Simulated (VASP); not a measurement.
Here is the system:

```
CELL_PARAMETERS angstrom
      2.83686     0.00000     0.00000
      0.00000     2.83686     0.00000
      0.00000     0.00000    26.89473
ATOMIC_POSITIONS crystal
  Al 0.50000 0.00000 0.31354
  Al 0.00000 0.50000 0.38812
  Al 0.50000 0.00000 0.46271
  Al 0.00000 0.50000 0.53729
  Al 0.50000 0.00000 0.61188
  Al 0.00000 0.50000 0.68646
```

Method: PBEsol GGA, VASP's PBE PAW potentials (set 64) (plane waves; VASP). Settings: PREC = Normal, EDIFF = 1E-5, 400 eV cut-off, 10×10×1 Γ-centred mesh, first-order Methfessel-Paxton smearing of 0.10 eV, potentials Al.

Q: The ions are relaxed. What does this cell relax into?

A: 
```
CELL_PARAMETERS angstrom
      2.83686     0.00000     0.00000
      0.00000     2.83686     0.00000
      0.00000     0.00000    26.89473
ATOMIC_POSITIONS crystal
  Al 0.50000 0.00000 0.30965
  Al 0.00000 0.50000 0.38517
  Al 0.50000 0.00000 0.46174
  Al 0.00000 0.50000 0.53826
  Al 0.50000 0.00000 0.61483
  Al 0.00000 0.50000 0.69035
```

Q: How much energy does the relaxation gain?

A: The energy (σ→0) changes by -3.8 meV/atom, in 11 ionic steps.

```tsv
step	E(σ→0) (eV)	max force (eV/Å)	pressure (GPa)	volume (Å³)
1	-23.4616	0.140	-0.47	216.44
2	-23.4642	0.126	-0.51	216.44
3	-23.4697	0.084	-0.64	216.44
4	-23.4690	0.300	-0.87	216.44
5	-23.4714	0.166	-0.74	216.44
6	-23.4739	0.150	-0.79	216.44
7	-23.4794	0.113	-0.93	216.44
8	-23.4819	0.093	-1.21	216.44
9	-23.4823	0.070	-1.15	216.44
10	-23.4841	0.030	-1.12	216.44
11	-23.4845	0.015	-1.11	216.44
```

The cell is a thin slab with vacuum, built from Al (fcc): (100) face.
